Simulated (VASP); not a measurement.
A run of VASP 6.6.1 is set up as follows.

The input INCAR:

```
SYSTEM = HfTaN3
  PREC = Normal
  ENCUT = 520
  EDIFF = 1E-5
  ISMEAR = 0
  SIGMA = 0.15
  LREAL = Auto
  LASPH = .True.
  NELM = 80
  ALGO = Fast
  ISIF = 2
  LWAVE = .False.
  LCHARG = .False.
  GGA = PE
```

KPOINTS

```
Automatic mesh
0
Gamma
  8 8 3
  0 0 0
```

File POSCAR:

```
HfTaN3
1.0
    1.5293600000     -4.9536400000      0.0000000000
    1.5293600000      4.9536400000      0.0000000000
    0.0000000000      0.0000000000      7.3970900000
Hf Ta N
2 2 6
Direct
    0.7583600000      0.2416400000      0.7500000000
    0.2416400000      0.7583600000      0.2500000000
    0.4327760000      0.4327760000      0.5000000000
    0.5672240000      0.5672240000      0.0000000000
    0.4080860000      0.5919140000      0.7500000000
    0.5919140000      0.4080860000      0.2500000000
    0.1364190000      0.8579050000      0.5713870000
    0.1420950000      0.8635810000      0.9286130000
    0.8635810000      0.1420950000      0.0713870000
    0.8579050000      0.1364190000      0.4286130000
```

Potentials or basis: VASP PAW PBE potentials, release 64 (Hf_pv, Ta_pv, N).

The run is started by

```console
$ cat potpaw_PBE.64/Hf_pv/POTCAR potpaw_PBE.64/Ta_pv/POTCAR potpaw_PBE.64/N/POTCAR > POTCAR
$ mpirun -np 1 vasp_std > vasp.out
```

(1) Predict the largest force.

(2) Predict the pressure.

(3) What does it give for the band gap on the k mesh?

Answers

(1) 0.036 eV/Å.

(2) 0.0 GPa.

(3) none (metal or under the smearing width).

Run time: the PBE single point behind this (10 atoms in its input) took 1.8 min on one MPI rank of Intel Xeon 6975P-C (Granite Rapids). The host was shared, so the time is rough.
